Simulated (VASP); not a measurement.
# KNaCl2 (R-3m) in VASP: further runs

The runs below take KNaCl2 through band structure, with r2SCAN, LDA.

All numbers are computed with VASP 6.6.1; they aren't measurements. Logs are shortened: lines on timing, memory, paths and dates and some standing lists are left out, and cuts for length are marked.

## (1) The crystal as given

Symmetry: R-3m, No. 166, trigonal system. The conventional cell has a = 4.196 Å, b = 4.196 Å, c = 20.660 Å, α = 90.00°, β = 90.00°, γ = 120.00°. K (site symmetry -3m) is surrounded by 6 Cl at 3.09 Å. Around Na (site symmetry -3m) lie 6 Cl at 2.86 Å. Cl (site symmetry 3m) has 3 Na at 2.86 Å and 3 K at 3.09 Å as nearest neighbours.

The cell comes from a database or a generator and needn't be the stable form of this composition.

## (2) Band structure, r2SCAN

Contents of INCAR:

```
SYSTEM = KNaCl2
PREC = Accurate ; ENCUT = 520
EDIFF = 1E-6 ; ISMEAR = 0
SIGMA = 0.02 ; LREAL = .False.
LASPH = .True. ; NELM = 60
ALGO = Normal ; ISIF = 2
LWAVE = .False. ; LCHARG = .False.
METAGGA = R2SCAN ; LMIXTAU = .True.
NBANDS = 23
```

Contents of KPOINTS:

```
Automatic mesh
0
Gamma
  7 7 7
  0 0 0
```

Contents of POSCAR:

```
KNaCl2                                  
1.0
    0.0000000000     -2.9668923970     -2.9668923970
   -2.9668923970      0.0000000000     -2.9668923970
    2.9870601936      2.9870601936     -5.9539525907
  K               Na              Cl            
     1     1     2
Direct
     0.5000000000000000    0.5000000000000000    0.5000000000000000
     0.0000000000000000    0.0000000000000000    0.0000000000000000
     0.7404523357333437    0.7404523357333437    0.7786429927999686
     0.2595476642666562    0.2595476642666562    0.2213570072000313
```

Contents of KPOINTS_OPT:

```
path GLB1,BZGX,QFP1Z,LP
10
line-mode
reciprocal
 0.0000000000  0.0000000000  0.0000000000  G
 0.0000000000 -0.5000000000  0.0000000000  L

 0.0000000000 -0.5000000000  0.0000000000  L
 0.3750000000 -0.3125000000  0.1875000000  B1

 0.3125000000 -0.3125000000  0.5000000000  B
 0.0000000000  0.0000000000  0.5000000000  Z

 0.0000000000  0.0000000000  0.5000000000  Z
 0.0000000000  0.0000000000  0.0000000000  G

 0.0000000000  0.0000000000  0.0000000000  G
 0.3437500000 -0.3437500000  0.0000000000  X

 0.3437500000 -0.3125000000  0.3437500000  Q
 0.5000000000  0.0000000000  0.5000000000  F

 0.5000000000  0.0000000000  0.5000000000  F
 0.4687500000  0.0000000000  0.6562500000  P1

 0.4687500000  0.0000000000  0.6562500000  P1
 0.0000000000  0.0000000000  0.5000000000  Z

 0.0000000000 -0.5000000000  0.0000000000  L
 0.0000000000 -0.4687500000  0.3437500000  P
```

Potentials or basis: VASP PAW PBE potentials, release 64 (K_sv, Na_pv, Cl).

The run is started by

```console
$ cat potpaw_PBE.64/K_sv/POTCAR potpaw_PBE.64/Na_pv/POTCAR potpaw_PBE.64/Cl/POTCAR > POTCAR
$ mpirun -np 1 vasp_std > vasp.out
```

OUTCAR:

```text
SYSTEM = KNaCl2
   PREC = Accurate
   ENCUT = 520
   EDIFF = 1E-6
   ISMEAR = 0
   LREAL = .False.
   LASPH = .True.
   NELM = 60
   ISIF = 2
   METAGGA = R2SCAN

 ion  position               nearest neighbor table
   1  0.500  0.500  0.500-   4 3.09   4 3.09   3 3.09   3 3.09   3 3.09   4 3.09
   2  0.000  0.000  0.000-
   3  0.740  0.740  0.779-   1 3.09   1 3.09   1 3.09
   4  0.260  0.260  0.221-   1 3.09   1 3.09   1 3.09

  LATTYP: Found a trigonal (rhomboedric) cell.
 ALAT       =     7.3003156543
 COS(alpha) =     0.8348341283

  Lattice vectors:

 A1 = (   2.9870601936,   5.9539525906,  -2.9870601937)
 A2 = (   5.9539525906,   2.9870601936,  -2.9870601937)
 A3 = (   2.9870601936,   2.9870601936,  -5.9539525907)

Analysis of symmetry for initial positions (statically):
=====================================================================
 Subroutine PRICEL returns:
 Original cell was already a primitive cell.

 Routine SETGRP: Setting up the symmetry group for a
 trigonal (rhombohedral) supercell.

 Subroutine GETGRP returns: Found 12 space group operations
 (whereof 12 operations were pure point group operations)
 out of a pool of 12 trial point group operations.

The static configuration has the point symmetry D_3d.

Analysis of symmetry for dynamics (positions and initial velocities):
=====================================================================
 Subroutine PRICEL returns:
 Original cell was already a primitive cell.

 Routine SETGRP: Setting up the symmetry group for a
 trigonal (rhombohedral) supercell.

 Subroutine GETGRP returns: Found 12 space group operations
 (whereof 12 operations were pure point group operations)
 out of a pool of 12 trial point group operations.

The dynamic configuration has the point symmetry D_3d.

 Subroutine INISYM returns: Found 12 space group operations
 (whereof 12 operations are pure point group operations),
 and found     1 'primitive' translations

----------------------------------------------------------------------------------------

                                     Primitive cell

  volume of cell :     104.9963

  direct lattice vectors                    reciprocal lattice vectors
     0.000000000 -2.966892397 -2.966892397     0.084405722 -0.252647283 -0.084405722
    -2.966892397  0.000000000 -2.966892397    -0.252647283  0.084405722 -0.084405722
     2.987060194  2.987060194 -5.953952591     0.083835839  0.083835839 -0.083835839

  length of vectors
     4.195819466  4.195819466  7.300315654     0.279426738  0.279426738  0.145207932

  position of ions in fractional coordinates (direct lattice)
     0.500000000  0.500000000  0.500000000
     0.000000000  0.000000000  0.000000000
     0.740452336  0.740452336  0.778642993
     0.259547664  0.259547664  0.221357007

  ion indices of the primitive-cell ions
   primitive index   ion index
                 1           1
                 2           2
                 3           3
                 4           4

----------------------------------------------------------------------------------------

 KPOINTS: Automatic mesh

Automatic generation of k-mesh.
 Grid dimensions read from file:
 generate k-points for:    7    7    7

 Generating k-lattice:

  Cartesian coordinates                     Fractional coordinates (reciprocal lattice)
     0.012057960 -0.036092469 -0.012057960     0.142857143  0.000000000  0.000000000
    -0.036092469  0.012057960 -0.012057960     0.000000000  0.142857143  0.000000000
     0.011976548  0.011976548 -0.011976548     0.000000000  0.000000000  0.142857143

  Length of vectors
     0.039918105  0.039918105  0.020743990

  Shift w.r.t. Gamma in fractional coordinates (k-lattice)
     0.000000000  0.000000000  0.000000000

 Subroutine IBZKPT returns following result:
 ===========================================

 Found     44 irreducible k-points:

 Following reciprocal coordinates:
            Coordinates               Weight
  0.000000  0.000000  0.000000      1.000000
  0.142857  0.000000 -0.000000      6.000000
  0.285714  0.000000 -0.000000      6.000000
  0.428571  0.000000 -0.000000      6.000000
  0.142857  0.142857 -0.000000      6.000000
  0.285714  0.142857  0.000000     12.000000
[... 16 lines left out ...]
  0.428571  0.285714  0.142857     12.000000
 -0.428571  0.285714  0.142857     12.000000
 [... further k-points ...]
   k-points           NKPTS =     44   k-points in BZ     NKDIM =     44   number of bands    NBANDS=     23
   number of dos      NEDOS =    301   number of ions     NIONS =      4
   total plane-waves  NPLWV =  55296
   dimension x,y,z NGX =    32 NGY =   32 NGZ =   54
   dimension x,y,z NGXF=    64 NGYF=   64 NGZF=  108
   ions per type =               1   1   2
   NGX,Y,Z   is equivalent  to a cutoff of  12.68, 12.68, 12.30 a.u.
   NGXF,Y,Z  is equivalent  to a cutoff of  25.36, 25.36, 24.59 a.u.
 SYSTEM =  KNaCl2
[... 38 lines left out ...]
   LEPSILON=     F    determine dielectric tensor
   LRPA    =     F    only Hartree local field effects (RPA)
 non-spin polarized calculation
 Gauss-broadening in eV      SIGMA  =   0.02
  energy-cutoff  :      520.00
  volume of cell :      105.00
 maximum number of plane-waves:      2851
   NGX = 15   NGY = 15   NGZ = 27

 number of electron      30.0000000 magnetization

 Free energy of the ion-electron system (eV)
  ---------------------------------------------------
  ext. energy  EPLUGINS =         0.00000000
  ---------------------------------------------------
  free energy    TOTEN  =       -30.21387062 eV

  energy without entropy =      -30.21387062  energy(sigma->0) =      -30.21387062

 E-fermi :  -1.5383     XC(G=0):  -8.3495

 val. band max:       -1.6379279197   @ k =   0.0000   0.0000   0.0000
 cond. band min:       4.1621192288   @ k =   0.0000   0.0000   0.0000
 fundamental gap:      5.8000471484
 Fermi energy:        -1.5382590786

 k-point     1 :       0.0000    0.0000    0.0000
  band No.  band energies     occupation
      1     -29.9983      2.00000
      2     -23.2080      2.00000
      3     -23.1795      2.00000
      4     -23.1794      2.00000
      5     -14.6240      2.00000
      6     -14.5760      2.00000
[... 15 lines left out ...]
     22       9.2326      0.00000
     23      10.1630      0.00000

 k-point     2 :       0.1429    0.0000   -0.0000
  band No.  band energies     occupation
      1     -29.9957      2.00000
      2     -23.2073      2.00000
      3     -23.1817      2.00000
      4     -23.1799      2.00000
      5     -14.6161      2.00000
      6     -14.5397      2.00000
[... 15 lines left out ...]
     22       9.3520      0.00000
     23       9.6913      0.00000

 k-point     3 :       0.2857    0.0000   -0.0000
  band No.  band energies     occupation
      1     -29.9898      2.00000
      2     -23.2058      2.00000
      3     -23.1868      2.00000
      4     -23.1809      2.00000
      5     -14.5768      2.00000
      6     -14.4786      2.00000
[... 15 lines left out ...]
     22       9.5718      0.00000
     23       9.6834      0.00000

 k-point     4 :       0.4286    0.0000   -0.0000
  band No.  band energies     occupation
      1     -29.9851      2.00000
      2     -23.2046      2.00000
      3     -23.1908      2.00000
      4     -23.1816      2.00000
      5     -14.5465      2.00000
      6     -14.4258      2.00000
[... 15 lines left out ...]
     22       9.6718      0.00000
     23      10.0925      0.00000

 k-point     5 :       0.1429    0.1429   -0.0000
  band No.  band energies     occupation
      1     -29.9957      2.00000
      2     -23.2073      2.00000
      3     -23.1818      2.00000
      4     -23.1798      2.00000
      5     -14.6328      2.00000
      6     -14.5218      2.00000
[... 434 lines left out ...]
 k-point    22 :      -0.1429    0.0000    0.1429
  band No.  band energies     occupation
      1     -29.9957      2.00000
      2     -23.2073      2.00000
      3     -23.1817      2.00000
      4     -23.1799      2.00000
      5     -14.6512      2.00000
      6     -14.5023      2.00000
[... 15 lines left out ...]
     22       9.3460      0.00000
     23       9.8676      0.00000

 k-point    23 :       0.4286    0.2857    0.1429
  band No.  band energies     occupation
      1     -29.9861      2.00000
      2     -23.2048      2.00000
      3     -23.1890      2.00000
      4     -23.1824      2.00000
      5     -14.5689      2.00000
      6     -14.4195      2.00000
[... 15 lines left out ...]
     22       9.7444      0.00000
     23       9.9838      0.00000

 k-point    24 :      -0.4286    0.2857    0.1429
  band No.  band energies     occupation
      1     -29.9832      2.00000
      2     -23.2040      2.00000
      3     -23.1889      2.00000
      4     -23.1855      2.00000
      5     -14.5031      2.00000
      6     -14.4372      2.00000
[... 15 lines left out ...]
     22       9.9459      0.00000
     23      10.2961      0.00000

 [... further k-points ...]
[... 5 lines left out ...]
  --------------------------------------------------------------------------------------
  -------------------------------------------------------------------------------------
  Total        0.0026695      0.0026695      0.0026695      0.0450259     -0.0450259     -0.0450259
  in kB        0.0407343      0.0407343      0.0407343      0.6870664     -0.6870664     -0.6870664
  external PRESSURE =       0.0407343 kB  Pullay stress =       0.0000000 kB

 VOLUME and BASIS-vectors are now :
 -----------------------------------------------------------------------------
  energy-cutoff  :      520.00
  volume of cell :      105.00
      direct lattice vectors                 reciprocal lattice vectors
     0.000000000 -2.966892397 -2.966892397     0.084405722 -0.252647283 -0.084405722
    -2.966892397  0.000000000 -2.966892397    -0.252647283  0.084405722 -0.084405722
     2.987060194  2.987060194 -5.953952591     0.083835839  0.083835839 -0.083835839

 POSITION                                       TOTAL-FORCE (eV/Angst)
 -----------------------------------------------------------------------------------
      0.01008      0.01008     -5.94387         0.000000     -0.000000      0.000000
      0.00000      0.00000      0.00000         0.000000     -0.000000      0.000000
      0.12901      0.12901     -9.02969         0.000945      0.000945     -0.000945
     -0.10884     -0.10884     -2.85805        -0.000945     -0.000945      0.000945
 -----------------------------------------------------------------------------------
    total drift:                                0.000000      0.000000     -0.000000

  FREE ENERGIE OF THE ION-ELECTRON SYSTEM (eV)
  ---------------------------------------------------
  free  energy   TOTEN  =       -30.2138706190 eV

  energy  without entropy=      -30.2138706190  energy(sigma->0) =      -30.21387062
```

It took 7 min on 1 thread of Intel Xeon Platinum 8488C (Sapphire Rapids), shared host; peak memory 0.33 GiB.

Results:

* Free energy: -30.2139 eV
* Pressure: 0.0 GPa
* Band gap on the k mesh: 5.80 eV, direct
* Band gap along the path: 5.80 eV, direct

Levels at the corners of the path, in eV from the valence-band top:
```
point  band 12  band 13  band 14  band 15  band 16  band 17  band 18  band 19
    Γ    -0.37    -0.05    -0.05     0.00     5.80     7.97     8.76     9.64
    L    -0.69    -0.58    -0.37    -0.25     7.67     8.70     9.17    10.17
    L    -0.69    -0.58    -0.37    -0.25     7.67     8.70     9.17    10.17
   B1    -0.97    -0.72    -0.36    -0.31     8.38     8.51     9.87     9.88
    B    -0.97    -0.72    -0.36    -0.31     8.38     8.51     9.87     9.88
    Z    -0.23    -0.23    -0.19    -0.19     7.10     7.21     8.20     9.87
    Z    -0.23    -0.23    -0.19    -0.19     7.10     7.21     8.20     9.87
    Γ    -0.37    -0.05    -0.05     0.00     5.80     7.97     8.76     9.64
    Γ    -0.37    -0.05    -0.05     0.00     5.80     7.97     8.76     9.64
    X    -0.98    -0.73    -0.38    -0.31     8.40     8.60     9.72     9.86
    Q    -0.98    -0.73    -0.38    -0.31     8.40     8.60     9.72     9.86
    F    -0.50    -0.40    -0.35    -0.33     7.30     8.07     8.83    10.48
    F    -0.50    -0.40    -0.35    -0.33     7.30     8.07     8.83    10.48
   P1    -0.52    -0.46    -0.33    -0.31     7.37     8.23     8.84    10.41
   P1    -0.52    -0.46    -0.33    -0.31     7.37     8.23     8.84    10.41
    Z    -0.23    -0.23    -0.19    -0.19     7.10     7.21     8.20     9.87
    L    -0.69    -0.58    -0.37    -0.25     7.67     8.70     9.17    10.17
    P    -0.52    -0.46    -0.33    -0.31     7.37     8.23     8.84    10.41
```

Caveat: the PAW data sets were made with another functional, which shifts forces and pressure a little. r2SCAN opens gaps a little over a GGA but as a rule still falls short of measured ones.

## (3) Band structure, LDA

This run uses another cell than the first one, of 23.98 Å³/atom, 0.914 times its volume.

Contents of POSCAR:

```
KNaCl2                                  
1.0
   -0.0000000000     -2.8799887409     -2.8799887409
   -2.8799887409      0.0000000000     -2.8799887409
    2.8952061886      2.8952061886     -5.7751949295
  K               Na              Cl            
     1     1     2
Direct
     0.5000000000000000    0.5000000000000000    0.5000000000000000
     0.0000000000000000    0.0000000000000000    0.0000000000000000
     0.7406180834468588    0.7406180834468588    0.7781457496594234
     0.2593819165531411    0.2593819165531411    0.2218542503405765
```

Contents of INCAR.step1:

```
ALGO = Normal
EDIFF = 1E-7
ENCUT = 300
ISIF = 2
ISMEAR = 0
LASPH = True
LCHARG = True
LREAL = False
LWAVE = False
NBANDS = 23
NELM = 80
PREC = Accurate
SIGMA = 0.02
```

Contents of KPOINTS.step1:

```
k-points
0
Gamma
  4 4 4
```

Contents of INCAR.step2:

```
ALGO = Normal
EDIFF = 1E-7
ENCUT = 300
ICHARG = 11
ISIF = 2
ISMEAR = 0
LASPH = True
LCHARG = False
LREAL = False
LWAVE = False
NBANDS = 23
NELM = 80
PREC = Accurate
SIGMA = 0.05
```

Contents of KPOINTS.step2:

```
path GLB1,BZGX,QFP1Z,LP
10
line-mode
reciprocal
 0.0000000000  0.0000000000  0.0000000000  G
 0.0000000000 -0.5000000000  0.0000000000  L

 0.0000000000 -0.5000000000  0.0000000000  L
 0.3750000000 -0.3125000000  0.1875000000  B1

 0.3125000000 -0.3125000000  0.5000000000  B
 0.0000000000  0.0000000000  0.5000000000  Z

 0.0000000000  0.0000000000  0.5000000000  Z
 0.0000000000  0.0000000000  0.0000000000  G

 0.0000000000  0.0000000000  0.0000000000  G
 0.3437500000 -0.3437500000  0.0000000000  X

 0.3437500000 -0.3125000000  0.3437500000  Q
 0.5000000000  0.0000000000  0.5000000000  F

 0.5000000000  0.0000000000  0.5000000000  F
 0.4687500000  0.0000000000  0.6562500000  P1

 0.4687500000  0.0000000000  0.6562500000  P1
 0.0000000000  0.0000000000  0.5000000000  Z

 0.0000000000 -0.5000000000  0.0000000000  L
 0.0000000000 -0.4687500000  0.3437500000  P
```

Potentials or basis: VASP PAW LDA potentials, release 64 (K_sv, Na_pv, Cl).

The run is started by

```console
$ cat potpaw_LDA.64/K_sv/POTCAR potpaw_LDA.64/Na_pv/POTCAR potpaw_LDA.64/Cl/POTCAR > POTCAR
$ cp INCAR.step1 INCAR
$ cp KPOINTS.step1 KPOINTS
$ mpirun -np 1 vasp_std > vasp.out
$ cp INCAR.step2 INCAR
$ cp KPOINTS.step2 KPOINTS
$ mpirun -np 1 vasp_std > vasp.out
```

It took 22 s on 1 thread of Intel Xeon 6975P-C (Granite Rapids), shared host; peak memory 0.19 GiB.

Results (log left out):

```
Band gap on the k mesh  : 4.99 eV, direct
Band gap along the path : 4.99 eV, direct
```

Levels at the corners of the path, in eV from the valence-band top:
| point | band 11 | band 12 | band 13 | band 14 | band 15 | band 16 | band 17 | band 18 | band 19 | band 20 |
| --- | --- | --- | --- | --- | --- | --- | --- | --- | --- | --- |
| Γ | -0.46 | -0.46 | -0.06 | -0.06 | 0.00 | 4.99 | 7.16 | 7.94 | 8.73 | 8.73 |
| L | -1.52 | -0.86 | -0.71 | -0.42 | -0.29 | 6.78 | 7.93 | 8.44 | 9.36 | 9.66 |
| L | -1.52 | -0.86 | -0.71 | -0.42 | -0.29 | 6.78 | 7.93 | 8.44 | 9.36 | 9.66 |
| B1 | -1.39 | -1.16 | -0.88 | -0.44 | -0.37 | 7.59 | 7.74 | 8.99 | 9.11 | 9.38 |
| B | -1.39 | -1.16 | -0.88 | -0.44 | -0.37 | 7.59 | 7.74 | 8.99 | 9.11 | 9.38 |
| Z | -0.80 | -0.28 | -0.28 | -0.26 | -0.26 | 6.42 | 6.48 | 7.32 | 8.98 | 8.98 |
| Z | -0.80 | -0.28 | -0.28 | -0.26 | -0.26 | 6.42 | 6.48 | 7.32 | 8.98 | 8.98 |
| Γ | -0.46 | -0.46 | -0.06 | -0.06 | 0.00 | 4.99 | 7.16 | 7.94 | 8.73 | 8.73 |
| Γ | -0.46 | -0.46 | -0.06 | -0.06 | 0.00 | 4.99 | 7.16 | 7.94 | 8.73 | 8.73 |
| X | -1.34 | -1.16 | -0.89 | -0.47 | -0.37 | 7.61 | 7.86 | 8.90 | 8.97 | 9.56 |
| Q | -1.34 | -1.16 | -0.89 | -0.47 | -0.37 | 7.61 | 7.86 | 8.90 | 8.97 | 9.56 |
| F | -1.40 | -0.58 | -0.47 | -0.45 | -0.43 | 6.34 | 7.30 | 7.90 | 9.82 | 10.79 |
| F | -1.40 | -0.58 | -0.47 | -0.45 | -0.43 | 6.34 | 7.30 | 7.90 | 9.82 | 10.79 |
| P1 | -1.43 | -0.62 | -0.56 | -0.41 | -0.38 | 6.42 | 7.47 | 7.94 | 9.73 | 10.45 |
| P1 | -1.43 | -0.62 | -0.56 | -0.41 | -0.38 | 6.42 | 7.47 | 7.94 | 9.73 | 10.45 |
| Z | -0.80 | -0.28 | -0.28 | -0.26 | -0.26 | 6.42 | 6.48 | 7.32 | 8.98 | 8.98 |
| L | -1.52 | -0.86 | -0.71 | -0.42 | -0.29 | 6.78 | 7.93 | 8.44 | 9.36 | 9.66 |
| P | -1.43 | -0.62 | -0.56 | -0.41 | -0.38 | 6.42 | 7.47 | 7.94 | 9.73 | 10.45 |

Caveat: the k mesh is coarse (spacing up to 0.45 Å⁻¹), so the values aren't converged; the cutoff is under 1.25 times the usual one of these potentials, so pressure, stress and relaxed cells hold a basis-set (Pulay) error; the log is that of the step along the path at fixed density, whose energy, stress, charges and moments have no meaning.
